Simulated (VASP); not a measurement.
A convergence study with VASP on CaF₂ (fluorite): a few settings are varied, all else stays as given below, so the limit is that of these other settings. The cell's lengths are 1 % over those of the tabulated start and one atom is moved, so it is off equilibrium.

```
CELL_PARAMETERS angstrom
      0.00000     2.75730     2.75730
      2.75730     0.00000     2.75730
      2.75730     2.75730     0.00000
ATOMIC_POSITIONS crystal
  Ca 0.00000 0.00000 0.00000
  F  0.25000 0.25000 0.25000
  F  0.73901 0.76099 0.76099
```

Calculation: LDA (Ceperley-Alder, Perdew-Zunger), VASP's LDA PAW potentials (set 64) (plane waves; VASP). The last row used: ADDGRID = .TRUE., 600 eV cut-off, 8×8×8 Γ-centred mesh, Gaussian smearing of 0.050 eV, potentials Ca_sv F.

Gaps are read on the run's mesh, which can miss a band edge.

| setting | E (eV/atom) | pressure (GPa) | largest force (eV/Å) | gap on the mesh (eV) | plane waves |
|---|---|---|---|---|---|
| ADDGRID = unset, ENCUT = 300, PREC = Low | -6.3974 | -68.30 | 0.188 | 6.787 | 531 |
| ADDGRID = unset, ENCUT = 300, PREC = Normal | -6.3958 | -68.35 | 0.172 | 6.787 | 531 |
| ADDGRID = .TRUE., ENCUT = 300, PREC = Normal | -6.3957 | -68.36 | 0.172 | 6.787 | 531 |
| ADDGRID = unset, ENCUT = 300, PREC = Accurate | -6.3939 | -68.36 | 0.172 | 6.787 | 531 |
| ADDGRID = .TRUE., ENCUT = 300, PREC = Accurate | -6.3939 | -68.36 | 0.172 | 6.787 | 531 |
| ADDGRID = unset, ENCUT = 400, PREC = Low | -6.3178 | -16.01 | 0.249 | 6.755 | 778 |
| ADDGRID = unset, ENCUT = 400, PREC = Normal | -6.3161 | -16.08 | 0.232 | 6.755 | 778 |
| ADDGRID = .TRUE., ENCUT = 400, PREC = Normal | -6.3161 | -16.08 | 0.233 | 6.755 | 778 |
| ADDGRID = unset, ENCUT = 400, PREC = Accurate | -6.3151 | -16.14 | 0.233 | 6.754 | 778 |
| ADDGRID = .TRUE., ENCUT = 400, PREC = Accurate | -6.3151 | -16.14 | 0.233 | 6.754 | 778 |
| ADDGRID = unset, ENCUT = 500, PREC = Low | -6.3022 | -8.06 | 0.241 | 6.729 | 1090 |
| ADDGRID = unset, ENCUT = 500, PREC = Normal | -6.3004 | -8.13 | 0.225 | 6.729 | 1090 |
| ADDGRID = .TRUE., ENCUT = 500, PREC = Normal | -6.3004 | -8.13 | 0.225 | 6.729 | 1090 |
| ADDGRID = unset, ENCUT = 500, PREC = Accurate | -6.3004 | -8.13 | 0.225 | 6.729 | 1090 |
| ADDGRID = .TRUE., ENCUT = 500, PREC = Accurate | -6.3004 | -8.13 | 0.225 | 6.729 | 1090 |
| ADDGRID = unset, ENCUT = 600, PREC = Low | -6.3035 | -7.99 | 0.241 | 6.730 | 1424 |
| ADDGRID = unset, ENCUT = 600, PREC = Normal | -6.3017 | -8.05 | 0.225 | 6.730 | 1424 |
| ADDGRID = .TRUE., ENCUT = 600, PREC = Normal | -6.3017 | -8.06 | 0.224 | 6.730 | 1424 |
| ADDGRID = unset, ENCUT = 600, PREC = Accurate | -6.3017 | -8.06 | 0.224 | 6.730 | 1424 |
| ADDGRID = .TRUE., ENCUT = 600, PREC = Accurate | -6.3017 | -8.06 | 0.224 | 6.730 | 1424 |

Left out are rungs that failed or repeat a setting and relaxations that didn't move; long series are thinned to 24 rows.

The compound is CaF2 in the fluorite structure. The cell was not relaxed at this level, it is distorted from the ideal structure.
